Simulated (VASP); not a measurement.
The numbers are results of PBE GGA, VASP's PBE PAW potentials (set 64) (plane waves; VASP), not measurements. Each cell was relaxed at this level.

Without a dispersion term in the relaxation, distances and binding between the weakly bound layers, chains or molecules are unreliable, and so is what depends on them.

Which of these has an unstable (imaginary) mode at Γ?
A) KTaO3, Pm-3m (221)
B) Hf, P6_3/mmc (194)
C) GaAs, F-43m (216)
D) ZrS2, P-3m1 (164)

A, KTaO3, Pm-3m (221). Its optical Γ-point modes are 69i (×3), 179 (×3), 263 (×3), 505 (×3) cm⁻¹.
